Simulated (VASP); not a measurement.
A run of VASP 6.6.1 is set up as follows.

INCAR

```
ALGO = Fast
EDIFF = 1E-7
ENCUT = 520
GGA = PE
ISIF = 2
ISMEAR = -1
ISPIN = 2
LASPH = True
LCHARG = False
LORBIT = 11
LREAL = False
LWAVE = False
MAGMOM = 0 0 0 0 0 0 0 0 0 0 0 0 1
NBANDS = 70
NELM = 150
PREC = Accurate
SIGMA = 0.02
```

KPOINTS

```
k-points
0
Gamma
  1 1 1
```

The input POSCAR:

```
Sn4CSe8
1.0
    7.7400000000      0.0000000000      0.0000000000
   -3.8700000000      6.7030370000      0.0000000000
    0.0000000000      0.0000000000     13.9000000000
Sn Se C
4 8 1
Direct
   -0.1343278713     -0.1093534170      0.2891870504
    0.1377121674      0.6393519833      0.1302733813
    0.6195138104      0.1243764580      0.1180935252
    0.5000142640      0.4872119906      0.1751366906
    0.2823256511      0.1130233952      0.2792230216
    0.0260071805      0.2845725005      0.1405467626
    0.3294821071      0.7264319144      0.2919928058
    0.3388404482      0.8496447207     -0.0148633094
    0.6849928003      0.1000889597      0.3740431655
    0.6546979149      0.4165276128      0.0020791367
    0.8172493642      0.5408294777      0.3013237410
    0.7598430592      0.8867920616      0.1001510791
    0.4676181778      0.0037893271      0.2781870504
```

Potentials or basis: VASP PAW PBE potentials, release 64 (Sn_d, Se, C).

The run is started by

```sh
$ cat potpaw_PBE.64/Sn_d/POTCAR potpaw_PBE.64/Se/POTCAR potpaw_PBE.64/C/POTCAR > POTCAR
$ mpirun -np 1 vasp_gam > vasp.out
```

Task: Estimate the largest force.

Result: 1.623 eV/Å.

Task: Estimate the net moment.

Result: 0.00 μB per cell.

Task: Estimate the band gap on the k mesh.

Result: 0.28 eV, direct.

Forces in eV/Å, atoms in the order of the input:
```
Sn   0.051  1.008  0.027
Sn  -0.862  1.024 -0.917
Sn  -0.774 -0.056 -0.548
Sn   0.118 -0.040 -0.434
Se  -0.137  0.258 -0.188
Se  -0.002 -0.863  0.093
Se   0.369 -0.155 -0.047
Se  -0.035 -0.242  0.760
Se   0.103 -0.614  0.272
Se   0.231 -0.339  1.015
Se  -0.032  0.006 -0.386
Se   0.621 -0.910  0.392
C    0.350  0.922 -0.040
```

Caveat: spin-orbit coupling is left out, which moves the levels of the heavy elements.

Cost: the PBE single point behind this (13 atoms in its input) took 4 min of wall time on one MPI rank of Intel Xeon Platinum 8488C (Sapphire Rapids). The host was shared, so the time is rough.
